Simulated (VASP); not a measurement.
## 1 units of SrZrO3 (001), ZrO2 faces on Au(100) in VASP

Wanted: how 1 units of SrZrO3 (001), ZrO2 faces on Au(100) relaxes, and what it costs to take an electron out.

Main program and level: VASP 6.6.1; PBE; plane waves and PAW (Au, Zr_sv, O, Sr_sv).

Most raw output is cut from this account.

## Step 1: The starting structure

The cell holds 16 atoms: 8 Au, 2 Zr, 5 O and 1 Sr. Its edges and angles: a = 4.100 Å, b = 4.100 Å, c = 30.317 Å, α = 90.0°, β = 90.0°, γ = 90.0°. Vacuum lies along c.

## Step 2: Relaxing the slab

All atoms relax at the fixed cell.

INCAR

```
SYSTEM = SrZr2Au8O5
PREC = Normal
ENCUT = 400
EDIFF = 1E-05
NELM = 120
ISMEAR = -1
SIGMA = 0.1
LREAL = Auto
ALGO = Fast
GGA = PE
NBANDS = 94
LASPH = .TRUE.
LORBIT = 11
LWAVE = .FALSE.
LCHARG = .FALSE.
KPAR = 4
IBRION = 2
NSW = 40
ISIF = 2
EDIFFG = -0.03
POTIM = 0.4
MAXMIX = 40
IDIPOL = 3
LDIPOL = .TRUE.
DIPOL = 0.5 0.5 0.516
```

POSCAR

```
SrZr2Au8O5
1.0
    4.1000000000      0.0000000000      0.0000000000
    0.0000000000      4.1000000000      0.0000000000
    0.0000000000      0.0000000000     30.3171054002
Au Zr O Sr
8 2 5 1
Direct
    0.0000000000      0.5000000000      0.2968621140
    0.5000000000      0.0000000000      0.2968621140
    0.0000000000      0.0000000000      0.3638881413
    0.5000000000      0.5000000000      0.3638881413
    0.0000000000      0.5000000000      0.4309141686
    0.5000000000      0.0000000000      0.4309141686
    0.0000000000      0.0000000000      0.4979401958
    0.5000000000      0.5000000000      0.4979401958
    0.5000000000      0.0000000000      0.5679007007
    0.5000000000      0.0000000000      0.7031378860
    0.0000000000      0.0000000000      0.5679007007
    0.5000000000      0.5000000000      0.5679007007
    0.5000000000      0.0000000000      0.6355192933
    0.0000000000      0.0000000000      0.7031378860
    0.5000000000      0.5000000000      0.7031378860
    0.0000000000      0.5000000000      0.6355192933
```

KPOINTS

```
Automatic mesh
0
Gamma
8 8 1
0 0 0
```

Potentials, in the order of the species: Au, Zr_sv, O and Sr_sv (PBE family, release 64).

On the command line:

```bash
mpirun -np 4 vasp_std
```

Wall time 28 min (4 MPI ranks of Intel Xeon 6975P-C (Granite Rapids), shared host); peak memory 2 GiB.

The steps of the relaxation (22 of 40):

```
step  energy less that of the first step (eV)  largest force (eV/Å)
   1                                   0.0000                2.7102
   3                                  -0.5590                0.9266
   5                                  -0.6679                1.4525
   7                                  -0.8289                0.9055
   8                                  -0.8664                0.4217
  10                                  -0.9216                0.4943
  12                                  -0.9655                0.3406
  14                                  -1.0042                0.4319
  16                                  -1.0501                0.3683
  18                                  -1.0674                0.2325
  20                                  -1.0718                0.4213
  21                                  -1.0744                0.2496
  23                                  -1.0805                0.2601
  25                                  -1.0855                0.3334
  27                                  -1.0916                0.1776
  29                                  -1.0916                0.1595
  31                                  -1.0924                0.0570
  33                                  -1.0924                0.0664
  34                                  -1.0924                0.0769
  36                                  -1.0924                0.0721
  38                                  -1.0927                0.0434
  40                                  -1.0928                0.0415
```

The atoms that moved most (Å):

```
atom     dx     dy      dz  length
 Au1  0.000  0.000  -0.401   0.401
 Au2  0.000  0.000  -0.396   0.396
 O11  0.000  0.000   0.395   0.395
 O12  0.000  0.000   0.395   0.395
 Au3  0.000  0.000  -0.339   0.339
 Au4  0.000  0.000  -0.339   0.339
Sr16  0.000  0.000   0.331   0.331
 Au5  0.000  0.000  -0.266   0.266
```

Final coordinates:

```
Au Zr O Sr
1.0
     4.10000    0.00000    0.00000
     0.00000    4.10000    0.00000
     0.00000    0.00000   30.31711
Au Zr O Sr
8 2 5 1
Direct
  0.00000 0.50000 0.28362
  0.50000 0.00000 0.28379
  0.00000 0.00000 0.35271
  0.50000 0.50000 0.35271
  0.00000 0.50000 0.42216
  0.50000 0.00000 0.42357
  0.00000 0.00000 0.49227
  0.50000 0.50000 0.49227
  0.50000 0.00000 0.57618
  0.50000 0.00000 0.71008
  0.00000 0.00000 0.58093
  0.50000 0.50000 0.58093
  0.50000 0.00000 0.64410
  0.00000 0.00000 0.71080
  0.50000 0.50000 0.71080
  0.00000 0.50000 0.64645
```

The run used up its steps with a largest force of 0.04 eV/Å at its last finished step, so it is continued.

## Step 3: Going on with the relaxation

The relaxation goes on from where it stopped.

INCAR, as its differences from that of step 2:

```diff
@@ -16,3 +16,3 @@
 KPAR = 4
-IBRION = 2
+IBRION = 1
 NSW = 40
@@ -20,3 +20,3 @@
 EDIFFG = -0.03
-POTIM = 0.4
+POTIM = 0.3
 MAXMIX = 40
```

POSCAR

```
SrZr2Au8O5
1.0
    4.1000000000      0.0000000000      0.0000000000
    0.0000000000      4.1000000000      0.0000000000
    0.0000000000      0.0000000000     30.3171054002
Au Zr O Sr
8 2 5 1
Direct
    0.0000000000      0.5000000000      0.2836214796
    0.5000000000      0.0000000000      0.2837889310
    0.0000000000      0.0000000000      0.3527136899
    0.5000000000      0.5000000000      0.3527136899
    0.0000000000      0.5000000000      0.4221568745
    0.5000000000      0.0000000000      0.4235676147
    0.0000000000      0.0000000000      0.4922700258
    0.5000000000      0.5000000000      0.4922700258
    0.5000000000      0.0000000000      0.5761759618
    0.5000000000      0.0000000000      0.7100759417
    0.0000000000      0.0000000000      0.5809312902
    0.5000000000      0.5000000000      0.5809312902
    0.5000000000      0.0000000000      0.6441036082
    0.0000000000      0.0000000000      0.7107983833
    0.5000000000      0.5000000000      0.7107983833
    0.0000000000      0.5000000000      0.6464463963
```

KPOINTS is that of step 2.

On the command line:

```bash
mpirun -np 4 vasp_std
```

Elapsed: 3 min, on 4 MPI ranks; peak memory 1.9 GiB.

The run keeps the 8 symmetry operations of its start, so it cannot find a distortion of lower symmetry.

No atom moved by 0.005 Å in the relaxation.

This step gave:

```yaml
electronic_cycles: 58
electrons: 152
free_energy_toten: -92.4788 eV
energy_at_zero_smearing: -92.4365 eV
fermi_energy: 1.252 eV
labelled_metallic_from_the_levels_on_this_mesh: yes
dipole_moment: 0, 0, -0.1068 e·Å
```

The run ended after 4 ionic steps, 0.000 eV below its first step, once the forces on the free atoms met EDIFFG = -0.03.

Only the dipole across the slab is computed (IDIPOL = 3); zeros along the plane are no results.

VASP counts the dipole in electrons times Å, so a positive number points the physical dipole along −c.

## Step 4: Vacuum level and density of states

A static run writes the electrostatic potential without exchange and correlation (LVHAR), which is flat in the vacuum and gives the level to count from. The dipole correction cancels the field that unlike faces would set up across the vacuum.

INCAR

```
SYSTEM = SrZr2Au8O5
PREC = Normal
ENCUT = 400
EDIFF = 1E-06
NELM = 120
ISMEAR = -1
SIGMA = 0.1
LREAL = Auto
ALGO = Fast
GGA = PE
NBANDS = 114
LASPH = .TRUE.
LORBIT = 11
LWAVE = .FALSE.
LCHARG = .TRUE.
IDIPOL = 3
LDIPOL = .TRUE.
DIPOL = 0.5 0.5 0.516
LVHAR = .TRUE.
LVACPOTAV = .TRUE.
LELF = .TRUE.
NEDOS = 1500
```

POSCAR

```
SrZr2Au8O5
1.0
    4.1000000000      0.0000000000      0.0000000000
    0.0000000000      4.1000000000      0.0000000000
    0.0000000000      0.0000000000     30.3171054002
Au Zr O Sr
8 2 5 1
Direct
    0.0000000000      0.5000000000      0.2836454734
    0.5000000000      0.0000000000      0.2838105091
    0.0000000000      0.0000000000      0.3527282402
    0.5000000000      0.5000000000      0.3527282402
    0.0000000000      0.5000000000      0.4222037070
    0.5000000000      0.0000000000      0.4235644323
    0.0000000000      0.0000000000      0.4922502855
    0.5000000000      0.5000000000      0.4922502855
    0.5000000000      0.0000000000      0.5762399668
    0.5000000000      0.0000000000      0.7100317934
    0.0000000000      0.0000000000      0.5809781372
    0.5000000000      0.5000000000      0.5809781372
    0.5000000000      0.0000000000      0.6440726983
    0.0000000000      0.0000000000      0.7107186591
    0.5000000000      0.5000000000      0.7107186591
    0.0000000000      0.5000000000      0.6464443620
```

KPOINTS is that of step 3.

On the command line:

```bash
mpirun -np 4 vasp_std
```

Elapsed: 2.3 min, on 4 MPI ranks; peak memory 0.89 GiB; 7.3 min of CPU time.

Numbers from this step:

* electronic cycles: 39
* free energy (TOTEN): -92.4787 eV
* Fermi energy: 1.262 eV
* DOS at the Fermi level: 2.427 states/eV/cell
* dipole moment: 0, 0, -0.1094 e·Å
* vacuum levels: 5.160, 6.334 eV
* work functions of the upper and lower face: 3.898, 5.072 eV

The density of states has structure finer than the step of the table below, so its rows give means over 0.5 eV, whole bins alone (the curve runs from -12.0 to 7.95 eV). Peaks (eV: height): total -4.00: 29.0, -2.02: 28.9, 7.32: 14.1; Au s -6.51: 1.48, -5.97: 1.37, 2.47: 1.26, 5.07: 0.899; Au p -4.00: 0.575, 3.01: 0.663, 5.07: 0.880, 7.41: 1.10; Au d -4.00: 18.9, -3.28: 17.3, -2.38: 18.7; Zr d -4.54: 1.61, 3.64: 3.27, 4.54: 3.39, 6.96: 1.40.

Means over bins of 0.090 eV. Density of states against energy, zero at the Fermi level; means over each step; values in states/eV/cell:

```
energy (eV)    total     Au s     Au p     Au d     Zr d      O p     Sr d
      -10.0        0        0        0        0        0        0        0
       -9.5  0.00264  0.00144   9.4e-6        0        0        0        0
       -9.0    0.155   0.0868  0.00271   4.6e-4   4.7e-5   7.6e-5        0
       -8.5    0.535    0.292   0.0143  0.00478   2.0e-4   3.7e-4        0
       -8.0    0.692    0.359   0.0281   0.0193   4.3e-4   5.8e-4        0
       -7.5     1.20    0.560   0.0649   0.0889  0.00121  0.00218        0
       -7.0     2.09    0.796    0.104    0.443  0.00291  0.00566        0
       -6.5     5.82     1.28    0.195     2.77  0.00784   0.0157   8.3e-6
       -6.0     12.3     1.29    0.294     8.05   0.0228   0.0532   4.3e-4
       -5.5     14.0    0.831    0.357     9.64    0.150    0.379  0.00242
       -5.0     19.3    0.270    0.423     11.8    0.862     2.28   0.0142
       -4.5     25.4    0.290    0.446     14.3     1.46     4.21   0.0249
       -4.0     27.6    0.303    0.530     17.6    0.827     3.51   0.0423
       -3.5     26.3    0.251    0.410     16.0    0.796     4.12   0.0540
       -3.0     23.5    0.229    0.344     15.7    0.538     3.11   0.0409
       -2.5     26.0    0.221    0.283     18.1    0.319     3.56   0.0440
       -2.0     27.4    0.245    0.197     16.8    0.240     5.91   0.0551
       -1.5     14.1    0.275    0.167     5.86    0.116     5.04   0.0357
       -1.0     5.44    0.333    0.227     1.66   0.0291     1.95   0.0138
       -0.5     3.08    0.435    0.269     1.08   0.0134    0.532  0.00493
        0.0     2.63    0.457    0.349    0.950   0.0167    0.126  0.00152
        0.5     2.54    0.423    0.419    0.757   0.0239    0.100  0.00161
        1.0     2.75    0.546    0.475    0.722   0.0417   0.0825  0.00225
        1.5     2.91    0.587    0.486    0.700   0.0953   0.0837  0.00328
        2.0     2.99    0.530    0.439    0.552    0.377   0.0879  0.00793
        2.5     5.87     1.10    0.559    0.886     1.25    0.192   0.0222
        3.0     6.22    0.718    0.633    0.618     1.54    0.254   0.0367
        3.5     7.30    0.451    0.489    0.437     2.67    0.460   0.0525
        4.0     7.62    0.438    0.596    0.473     2.76    0.520   0.0946
        4.5     8.65    0.574    0.607    0.480     3.21    0.713    0.126
        5.0     9.59    0.809    0.808    0.537     2.75    0.654    0.234
        5.5     8.63    0.674    0.749    0.463     1.53    0.409    0.503
        6.0     8.27    0.488    0.719    0.374    0.967    0.405    0.913
        6.5     11.2    0.581    0.728    0.361     1.24    0.622     1.58
        7.0     13.7    0.564    0.898    0.423     1.32    0.627     2.95
        7.5     13.2    0.504     1.04    0.502     1.13    0.635     2.99
```

The planar average of the electrostatic potential oscillates, so the rows of the table below give means over windows of 2.22 Å about each position, cut where the curve ends. Its maxima inside the range that stand out by 2 % of the span (Å: eV): 3.9: 5.07, 9.6: -0.673, 11.7: -0.448, 13.8: -0.592, 16.3: 1.74, 18.6: 0.0204, 20.4: -0.948. Its minima: 8.6: -15.6, 10.7: -16.0, 12.8: -16.0, 15.0: -15.8, 17.6: -14.1, 19.6: -6.17, 21.5: -13.9.

Zero at the Fermi level. Planar average of the electrostatic potential against height; means over each step:

```
height (Å)  planar average of the electrostatic potential (eV)
      1.11                                                4.86
      3.33                                                5.07
      5.55                                                5.03
      7.77                                               -3.97
      9.99                                               -9.02
     12.21                                               -8.78
     14.43                                               -8.69
     16.65                                               -4.49
     18.87                                               -4.17
     21.09                                               -6.50
     23.31                                                3.07
     25.53                                                3.90
     27.75                                                3.90
     29.97                                                3.90
```

Density of states in the PAW spheres, an atom over height of the layer and energy from the Fermi level.

Ten even steps from '_' (0.00 states/eV) to '@' (3.09 states/eV), each cell a mean:
```
__________________
__________________
__________________
__________________
..__....__..____..
----::--__--::__::
%%##**++__--::__--
@@##**##__::..__::
@@++****__::____..
%%++++##__::..__::
##==++%%..::--__..
##**##%%..::--__..
++**##**::..++__::
==**++**::::==__..
--++==++::....____
--++==--__________
::++++--__________
..----..__________
__....____________
__________________
__________________
__________________
```
Columns: height of the layer (Å) from 8.6 to 21.5 (not evenly spaced); rows upwards: energy from the Fermi level (eV) from -7.9 to 0.5.

Valence density in the ca plane at fractional y = 0.000, with atoms of Au and Zr and O within 0.2 Å of it. It is the smooth field of the valence electrons, not physical close to the nuclei.

Values in e/Å³, 6 rows by 16 columns, each cell a mean:
```
0.1 0.5 2.6 1.0 0.9 2.8 0.2 0.1 1.2 2.6 0.1 0.0 0.0 0.0 0.0 0.0
0.9 0.4 0.5 0.2 0.5 0.9 0.3 0.4 0.5 0.9 0.1 0.0 0.0 0.0 0.0 0.0
3.4 1.0 0.1 0.1 2.2 3.6 1.8 3.7 2.2 3.7 0.2 0.0 0.0 0.0 0.0 0.0
2.8 0.8 0.1 0.1 1.7 2.8 1.3 2.6 1.7 2.9 0.1 0.0 0.0 0.0 0.0 0.0
0.5 0.3 0.9 0.4 0.4 0.8 0.2 0.2 0.4 0.8 0.1 0.0 0.0 0.0 0.0 0.0
0.1 0.6 3.3 1.2 1.2 4.1 0.2 0.1 1.6 3.7 0.1 0.0 0.0 0.0 0.0 0.0
```
Columns run along c (16.0 Å, from fractional 0.41 to 0.94 of the cell), rows up along a (4.1 Å). Atoms in or near the plane, at fractional coordinates: Au at (0.42, 0.50), Au at (0.49, 0.00), Zr at (0.58, 0.50), Zr at (0.71, 0.50), O at (0.58, 0.00), O at (0.64, 0.50), O at (0.71, 0.00).

Electrostatic potential energy in the ca plane at fractional y = 0.000, with atoms of Au and Zr and O within 0.2 Å of it. With pseudopotentials it is smooth inside the atoms' cores, unlike the true potential.

Values in eV, 6 rows by 16 columns, each cell a mean:
```
-15 -50  -7   4  -7 -50 -15  -4 -22   4   4  -7 -18   5   5   5
  0  -6  -1 -17  -2  -6   0 -11 -16   2   3 -10 -16   2   5   5
 -6   4 -13 -59 -16   4   1 -42 -53 -19 -29 -40 -54  -5   4   5
 -4   4  -9 -51 -12   4   1 -36 -46 -12 -19 -34 -47  -3   4   5
 -3 -17   0  -5  -1 -17  -3  -4  -8   4   4  -3  -8   3   5   5
-19 -58 -10   4  -9 -57 -19  -8 -32   4   4 -12 -26   5   5   5
```
Columns run along c (16.0 Å, from fractional 0.31 to 0.84 of the cell; values clipped at the 3rd and 97th percentile), rows up along a (4.1 Å). Atoms in or near the plane, at fractional coordinates: Au at (0.35, 0.00), Au at (0.42, 0.50), Au at (0.49, 0.00), Zr at (0.58, 0.50), Zr at (0.71, 0.50), O at (0.58, 0.00), O at (0.64, 0.50), O at (0.71, 0.00).

ELF in the ca plane at fractional y = 0.000, with atoms of Au and Zr and O within 0.2 Å of it. It is the smooth field of the valence electrons, not physical close to the nuclei.

Ten even steps from '0' (0.00) to '9' (0.83), each cell a mean:
```
32111233000231598897200027988986500000000000
32222223322431368874111114788764350000000000
22333322334321123321256511233211110000000000
23322332222211378741699942687620000000000000
23100132112212899983887964999961000000000000
33100132111112898983875865999972000000000000
23200232222211699962799953899840000000000000
23333322233321145421478721354310000000000000
32233223333431245652123212455532220000000000
32111233101331499996100026999975412000000000
32111233000231596697300038966987200000000000
```
Columns run along c (16.0 Å, from fractional 0.38 to 0.91 of the cell), rows up along a (4.1 Å). Atoms in or near the plane, at fractional coordinates: Au at (0.42, 0.50), Au at (0.49, 0.00), Zr at (0.58, 0.50), Zr at (0.71, 0.50), O at (0.58, 0.00), O at (0.64, 0.50), O at (0.71, 0.00).

The map of layer states is cut here 0.5 eV above the Fermi level, so it leaves out the states above that.

The vacuum level lies 3.90 eV above the Fermi level at the upper face; the two faces differ by 1.17 eV, the step that the slab's dipole of -0.109 e·Å makes.

VASP counts the dipole in electrons times Å, so a positive number points the physical dipole along −c.

The program found no field-free point at its default tolerance, and its printed vacuum level lies off the flat part of the planar average, by -0.02 eV at the upper face; the levels here are read from the flat part.

On this mesh the fine structure of the density of states is sampling noise, and high empty states may be cut by the number of bands.

(Part 1 of 2 ends here.)

[Lines on the potential files, build, host, timing and source positions are cut from VASP's logs without a mark.]

[Logs are printed without paths, hosts, clocks, repeated set-up lines and the standing remarks that a program may print on its own settings, such as how far it seeks lower states.]

[Hosts, paths, dates, database ids (printed as entryN), source tags and the programs' standing remarks are cut or masked in the printed files.]

[In band tables of VASP the shares of atoms and orbitals are scaled to a sum of 1 inside the atoms' spheres.]

[Runs that stopped without an error message from VASP are left out.]
